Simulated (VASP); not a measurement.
# YbS (Fm-3m) in VASP: single point with r2SCAN

Aim: the single point of YbS with r2SCAN.

All numbers are computed with VASP 6.6.1; they aren't measurements. Logs are shortened: lines on timing, memory, paths and dates and some standing lists are left out, and cuts for length are marked.

### Step 1. The structure

The structure is cubic, space group Fm-3m (No. 225). The conventional cell has a = 5.449 Å, b = 5.449 Å, c = 5.449 Å, α = 90.00°, β = 90.00°, γ = 90.00°. S (site symmetry m-3m) is surrounded by 6 Yb at 2.72 Å. Yb (site symmetry m-3m) has 6 S at 2.72 Å as nearest neighbours.

The cell was built by a generator and needn't be a form met in nature.

### Step 2. Single point, r2SCAN

File POSCAR:

```
YbS
1.0
    0.0000000000      2.7246530000      2.7246530000
    2.7246530000      0.0000000000      2.7246530000
    2.7246530000      2.7246530000      0.0000000000
S Yb
1 1
Direct
    0.5000000000      0.5000000000      0.5000000000
    0.0000000000      0.0000000000      0.0000000000
```

File INCAR.step1:

```
PREC     = Accurate       # precision mode
ENCUT    = 520            # plane-wave cutoff, eV
ISMEAR   = -1             # smearing method
SIGMA    = 0.1            # smearing width, eV
LREAL    = False          # projectors in reciprocal space
LASPH    = True           # aspherical terms in the spheres
NELM     = 100            # most SCF steps
NBANDS   = 22             # bands
GGA      = PE             # functional
ALGO     = Normal         # electronic algorithm
EDIFF    = 1E-4           # SCF threshold, eV
LWAVE    = True           # write WAVECAR
LCHARG   = False          # write CHGCAR
```

File INCAR.step2:

```
PREC     = Accurate       # precision mode
ENCUT    = 520            # plane-wave cutoff, eV
EDIFF    = 1E-6           # SCF threshold, eV
ISMEAR   = -1             # smearing method
SIGMA    = 0.1            # smearing width, eV
LREAL    = False          # projectors in reciprocal space
LASPH    = True           # aspherical terms in the spheres
NELM     = 100            # most SCF steps
ALGO     = Normal         # electronic algorithm
ISIF     = 2              # what is computed and relaxed
LWAVE    = False          # write WAVECAR
LCHARG   = False          # write CHGCAR
METAGGA  = R2SCAN         # meta-GGA
LMIXTAU  = True         
NBANDS   = 22             # bands
ISTART   = 1
```

File KPOINTS:

```
Automatic mesh
0
Gamma
  7 7 7
```

Potentials or basis: VASP PAW PBE potentials, release 64 (S, Yb).

The run is started by

```bash
$ cat potpaw_PBE.64/S/POTCAR potpaw_PBE.64/Yb/POTCAR > POTCAR
$ cp INCAR.step1 INCAR
$ mpirun -np 1 vasp_std > vasp.out
$ cp INCAR.step2 INCAR
$ mpirun -np 1 vasp_std > vasp.out
```

OUTCAR:

```text
PREC = Accurate
   ENCUT = 520
   EDIFF = 1E-6
   ISMEAR = -1
   LREAL = False
   LASPH = True
   NELM = 100
   ISIF = 2
   METAGGA = R2SCAN
   ISTART = 1

 ion  position               nearest neighbor table
   1  0.500  0.500  0.500-   2 2.72   2 2.72   2 2.72   2 2.72   2 2.72   2 2.72
   2  0.000  0.000  0.000-   1 2.72   1 2.72   1 2.72   1 2.72   1 2.72   1 2.72

  LATTYP: Found a face centered cubic cell.
 ALAT       =     5.4493060000

  Lattice vectors:

 A1 = (   0.0000000000,   2.7246530000,   2.7246530000)
 A2 = (   2.7246530000,   0.0000000000,   2.7246530000)
 A3 = (   2.7246530000,   2.7246530000,   0.0000000000)

Analysis of symmetry for initial positions (statically):
=====================================================================
 Subroutine PRICEL returns:
 Original cell was already a primitive cell.

 Routine SETGRP: Setting up the symmetry group for a
 face centered cubic supercell.

 Subroutine GETGRP returns: Found 48 space group operations
 (whereof 48 operations were pure point group operations)
 out of a pool of 48 trial point group operations.

The static configuration has the point symmetry O_h .

Analysis of symmetry for dynamics (positions and initial velocities):
=====================================================================
 Subroutine PRICEL returns:
 Original cell was already a primitive cell.

 Routine SETGRP: Setting up the symmetry group for a
 face centered cubic supercell.

 Subroutine GETGRP returns: Found 48 space group operations
 (whereof 48 operations were pure point group operations)
 out of a pool of 48 trial point group operations.

The dynamic configuration has the point symmetry O_h .

 Subroutine INISYM returns: Found 48 space group operations
 (whereof 48 operations are pure point group operations),
 and found     1 'primitive' translations

----------------------------------------------------------------------------------------

                                     Primitive cell

  volume of cell :      40.4542

  direct lattice vectors                    reciprocal lattice vectors
     0.000000000  2.724653000  2.724653000    -0.183509607  0.183509607  0.183509607
     2.724653000  0.000000000  2.724653000     0.183509607 -0.183509607  0.183509607
     2.724653000  2.724653000  0.000000000     0.183509607  0.183509607 -0.183509607

  length of vectors
     3.853241225  3.853241225  3.853241225     0.317847962  0.317847962  0.317847962

  position of ions in fractional coordinates (direct lattice)
     0.500000000  0.500000000  0.500000000
     0.000000000  0.000000000  0.000000000

  ion indices of the primitive-cell ions
   primitive index   ion index
                 1           1
                 2           2

----------------------------------------------------------------------------------------

 KPOINTS: Automatic mesh

Automatic generation of k-mesh.
 Grid dimensions read from file:
 generate k-points for:    7    7    7

 Generating k-lattice:

  Cartesian coordinates                     Fractional coordinates (reciprocal lattice)
    -0.026215658  0.026215658  0.026215658     0.142857143  0.000000000  0.000000000
     0.026215658 -0.026215658  0.026215658     0.000000000  0.142857143  0.000000000
     0.026215658  0.026215658 -0.026215658     0.000000000  0.000000000  0.142857143

  Length of vectors
     0.045406852  0.045406852  0.045406852

  Shift w.r.t. Gamma in fractional coordinates (k-lattice)
     0.000000000  0.000000000  0.000000000

 Subroutine IBZKPT returns following result:
 ===========================================

 Found     20 irreducible k-points:

 Following reciprocal coordinates:
            Coordinates               Weight
  0.000000  0.000000  0.000000      1.000000
  0.142857  0.000000  0.000000      8.000000
  0.285714  0.000000  0.000000      8.000000
  0.428571  0.000000  0.000000      8.000000
  0.142857  0.142857  0.000000      6.000000
  0.285714  0.142857  0.000000     24.000000
[... 12 lines left out ...]
 -0.428571  0.428571  0.142857     24.000000
 -0.285714  0.428571  0.142857     24.000000
   k-points           NKPTS =     20   k-points in BZ     NKDIM =     20   number of bands    NBANDS=     22
   number of dos      NEDOS =    301   number of ions     NIONS =      2
   total plane-waves  NPLWV =  27000
   dimension x,y,z NGX =    30 NGY =   30 NGZ =   30
   dimension x,y,z NGXF=    60 NGYF=   60 NGZF=   60
   ions per type =               1   1
   NGX,Y,Z   is equivalent  to a cutoff of  12.94, 12.94, 12.94 a.u.
   NGXF,Y,Z  is equivalent  to a cutoff of  25.89, 25.89, 25.89 a.u.
 SYSTEM =  unknown system
   PREC   = accura    normal or accurate (medium, high low for compatibility)
   ISTART =      1    job   : 0-new  1-cont  2-samecut
   ICHARG =      0    charge: 1-file 2-atom 10-const
   ISPIN  =      1    spin polarized calculation?
   LNONCOLLINEAR =      F non collinear calculations
   LSORBIT =      F    spin-orbit coupling
   LASPH  =      T    aspherical Exc in radial PAW
   ENCUT  =  520.0 eV  38.22 Ry    6.18 a.u.   7.16  7.16  7.16*2*pi/ulx,y,z
   NELM   =    100;   NELMIN=  2; NELMDL=  0     # of ELM steps
   EDIFF  = 0.1E-05   stopping-criterion for ELM
   LREAL  =      F    real-space projection
   EDIFFG = 0.1E-04   stopping-criterion for IOM
   NSW    =      0    number of steps for IOM
   IBRION =     -1    ionic relax: 0-MD 1-quasi-New 2-CG
   NFREE  =      0    steps in history (QN), initial steepest desc. (CG)
   ISIF   =      2    stress and relaxation
   ISYM   =      2    0-nonsym 1-usesym 2-fastsym
   POTIM  = 0.5000    time-step for ionic-motion
   TEBEG  =    0.0;   TEEND  =   0.0 temperature during run
   PSTRESS=    0.0 pullay stress
   NELECT =      30.0000    total number of electrons
   NUPDOWN=      -1.0000    fix difference up-down
   EMIN   =  10.00;   EMAX   =-10.00  energy-range for DOS
   EFERMI =   0.00;   METHOD = LEGACY
   ISMEAR =    -1;   SIGMA  =   0.10  broadening in eV -4-tet -1-fermi 0-gaus
   EFERMI_NEDOS =   21; number of points for ismear=-14 and -15
   IALGO  =     38    algorithm
   IMIX   =      4    mixing-type and parameters
     AMIX     =   0.40;   BMIX     =  1.00
     AMIX_MAG =   1.60;   BMIX_MAG =  1.00
  volume/ion in A,a.u.               =      20.23       136.50
  Fermi-wavevector in a.u.,A,eV,Ry     =   1.481815  2.800225 29.875351  2.195776
  Thomas-Fermi vector in A             =   2.595679
   LORBIT       =      0    0 simple, 1 ext, 2 COOP (PROOUT), +10 PAW based schemes
   METAGGA = R2SCAN    functional components
   LHFCALC =     F    Hartree Fock is set to
   AEXX    =    0.0000 exact exchange contribution
   IVDW    =     0    specifies the selected vdW correction
   LEPSILON=     F    determine dielectric tensor
   LRPA    =     F    only Hartree local field effects (RPA)
 non-spin polarized calculation
  energy-cutoff  :      520.00
  volume of cell :       40.45
 maximum number of plane-waves:      1102
 NGX is ok and might be reduce to    30
   NGX = 15   NGY = 15   NGZ = 15

 number of electron      29.9999986 magnetization

 Free energy of the ion-electron system (eV)
  ---------------------------------------------------
  ext. energy  EPLUGINS =         0.00000000
  ---------------------------------------------------
  free energy    TOTEN  =       -48.46904473 eV

  energy without entropy =      -48.40788307  energy(sigma->0) =      -48.43846390

 E-fermi :   5.3902     XC(G=0): -11.5947

 val. band max:        5.2868491652   @ k =   0.2857   0.2857   0.0000
 cond. band min:       5.4560710079   @ k =  -0.4286   0.4286   0.0000
 fundamental gap:      0.1692218427
 Fermi energy:         5.3901671202

 k-point     1 :       0.0000    0.0000    0.0000
  band No.  band energies     occupation
      1     -47.9606      2.00000
      2     -19.6327      2.00000
      3     -19.6325      2.00000
      4     -19.6325      2.00000
      5     -10.1136      2.00000
      6       2.0403      2.00000
[... 14 lines left out ...]
     21       7.9411      0.00000
     22      14.1440      0.00000

 k-point     2 :       0.1429    0.0000    0.0000
  band No.  band energies     occupation
      1     -47.9584      2.00000
      2     -19.7059      2.00000
      3     -19.6378      2.00000
      4     -19.6377      2.00000
      5      -9.8745      2.00000
      6       1.1457      2.00000
[... 14 lines left out ...]
     21       8.8560      0.00000
     22      15.1809      0.00000

 k-point     3 :       0.2857    0.0000    0.0000
  band No.  band energies     occupation
      1     -47.9535      2.00000
      2     -19.8638      2.00000
      3     -19.6493      2.00000
      4     -19.6492      2.00000
      5      -9.2986      2.00000
      6      -0.4123      2.00000
[... 14 lines left out ...]
     21      10.9103      0.00000
     22      15.3754      0.00000

 k-point     4 :       0.4286    0.0000    0.0000
  band No.  band energies     occupation
      1     -47.9496      2.00000
      2     -19.9841      2.00000
      3     -19.6584      2.00000
      4     -19.6583      2.00000
      5      -8.7775      2.00000
      6      -1.4845      2.00000
[... 14 lines left out ...]
     21      12.7252      0.00000
     22      14.5204      0.00000

 k-point     5 :       0.1429    0.1429    0.0000
  band No.  band energies     occupation
      1     -47.9577      2.00000
      2     -19.7007      2.00000
      3     -19.6527      2.00000
      4     -19.6526      2.00000
      5      -9.8220      2.00000
      6       0.7527      2.00000
[... 317 lines left out ...]
 k-point    18 :      -0.4286    0.2857    0.1429
  band No.  band energies     occupation
      1     -47.9472      2.00000
      2     -19.9090      2.00000
      3     -19.7554      2.00000
      4     -19.6939      2.00000
      5      -8.9309      2.00000
      6      -0.7685      2.00000
[... 14 lines left out ...]
     21      12.9313      0.00000
     22      14.5809      0.00000

 k-point    19 :      -0.4286    0.4286    0.1429
  band No.  band energies     occupation
      1     -47.9460      2.00000
      2     -19.8759      2.00000
      3     -19.7637      2.00000
      4     -19.7386      2.00000
      5      -9.1162      2.00000
      6      -0.1212      2.00000
[... 14 lines left out ...]
     21      12.2291      0.00000
     22      14.7913      0.00000

 k-point    20 :      -0.2857    0.4286    0.1429
  band No.  band energies     occupation
      1     -47.9456      2.00000
      2     -19.8348      2.00000
      3     -19.8308      2.00000
      4     -19.7306      2.00000
      5      -9.0044      2.00000
      6      -0.1182      2.00000
[... 14 lines left out ...]
     21      13.8973      0.00000
     22      15.2728      0.00000

------------------------ aborting loop because EDIFF is reached ----------------------------------------

  FORCE on cell =-STRESS in cart. coord.  units (eV):
  Direction    XX          YY          ZZ          XY          YZ          ZX
  --------------------------------------------------------------------------------------
  -------------------------------------------------------------------------------------
  Total        1.0152084      1.0152084      1.0152084      0.0000000      0.0000000     -0.0000000
  in kB       40.2070474     40.2070474     40.2070474      0.0000000      0.0000000     -0.0000000
  external PRESSURE =      40.2070474 kB  Pullay stress =       0.0000000 kB

 VOLUME and BASIS-vectors are now :
 -----------------------------------------------------------------------------
  energy-cutoff  :      520.00
  volume of cell :       40.45
      direct lattice vectors                 reciprocal lattice vectors
     0.000000000  2.724653000  2.724653000    -0.183509607  0.183509607  0.183509607
     2.724653000  0.000000000  2.724653000     0.183509607 -0.183509607  0.183509607
     2.724653000  2.724653000  0.000000000     0.183509607  0.183509607 -0.183509607

 POSITION                                       TOTAL-FORCE (eV/Angst)
 -----------------------------------------------------------------------------------
      2.72465      2.72465      2.72465         0.000000     -0.000000     -0.000000
      0.00000      0.00000      0.00000        -0.000000      0.000000      0.000000
 -----------------------------------------------------------------------------------
    total drift:                               -0.000000      0.000000      0.000000

  FREE ENERGIE OF THE ION-ELECTRON SYSTEM (eV)
  ---------------------------------------------------
  free  energy   TOTEN  =       -48.4690447277 eV

  energy  without entropy=      -48.4078830707  energy(sigma->0) =      -48.43846390
```

Run time: 2.2 min. Hardware: 1 thread of Intel Xeon Platinum 8488C (Sapphire Rapids), shared host; peak memory 0.19 GiB.

Results:

```
Free energy            : -48.4690 eV
Pressure               : 4.0 GPa
Band gap on the k mesh : none (metal or under the smearing width)
```

Caveat: the PAW data sets were made with another functional, which shifts forces and pressure a little; without U or exact exchange the f levels are misplaced, which can shift volumes. With open d or f shells a metallic result of r2SCAN can be an artefact of self-interaction; +U or a hybrid may open a gap.
